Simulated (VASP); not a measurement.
VASP runs on PtS2 (space group P-3m1) share one base input (PBE GGA, plane waves, VASP's PBE PAW potentials (set 64)) and change the settings named in each case.

**INCAR**
```
LREAL=.FALSE.   # projection in real space or not
PREC=Accurate
ENCUT=300   # plane-wave cut-off (eV)
LCHARG=.FALSE.
EDIFF=1E-6   # SCF stop (eV)
ALGO=Normal   # blocked Davidson
LWAVE=.FALSE.
GGA=PE   # PBE
LASPH=.TRUE.   # aspherical one-centre terms
NELM=100   # most electronic steps
ISIF=2
ISMEAR=-1   # Fermi-Dirac
SYSTEM=PtS2
SIGMA=0.05
LMAXMIX=6   # l cut-off of mixed one-centre charges
```

POSCAR:
```
PtS2
1
    3.5047360000     0.0000000000     0.0000000000
   -1.7523680000     3.0351900000     0.0000000000
    0.0000000000     0.0000000000     5.5276660000
Pt S
1 2
Direct
  0.0000000000   0.0000000000   0.0000000000
  0.6666670000   0.3333330000   0.7796600000
  0.3333330000   0.6666670000   0.2203400000
```

File KPOINTS:
```
Automatic mesh
0
Gamma
6 6 3
0 0 0
```

POTCAR, in this order: Pt S (PBE.64 set). Program: vasp_std.

| change | E(σ→0) (eV/atom) | pressure (GPa) | largest force (eV/Å) |
|---|---|---|---|
| base run | -5.1258 | 6.70 | 0.560 |
| GGA removed, POTCAR Pt S (LDA.64 set) | -6.0360 | -0.14 | 0.087 |
| GGA_COMPAT = .FALSE., LNONCOLLINEAR = .TRUE., LSORBIT = .TRUE., MAGMOM = 0.0 0.0 0.0 0.0 0.0 0.0 0.0 0.0 0.0, program vasp_ncl | -5.2542 | 6.86 | 0.596 |
| KPOINTS 1×1×1 Γ-centred mesh | -3.3478 | 9.85 | 0.393 |
 Energies of different potentials or functionals have different zeros.

The structure comes from a computed database's PtS2 entry; how it stands against other phases isn't given here. The cell was not relaxed at this level, forces remain on its atoms, its lattice was scaled by up to 2.5 %.
